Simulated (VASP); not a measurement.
A 71-atom supercell of AlN (wurtzite) holds C on the N site with a neighbouring Al vacancy in charge state -1. It is relaxed twice, with the total moment held at 1 and at 3 μB. Method: PBE GGA, VASP's PBE PAW potentials (set 64) (plane waves; VASP 6.6.1). Numerical set-up: PREC = Normal, LREAL = Auto, ISYM = 0, NELECT = 285.0, EDIFF = 1E-5, 400 eV cut-off, 1×1×1 Γ-centred mesh, Gaussian smearing of 0.050 eV, potentials Al N C.

The cell is charged, with a uniform compensating background. The supercell is sampled at Γ alone, which is coarse: total energies, pressure and levels can be off, energies of defects by several tenths of an eV.

Question: Which spin state lies lower, and by how much?

Answer: The state with 1 μB lies lower, by 0.33 eV.

The cell is a supercell with a defect, built from AlN (wurtzite).
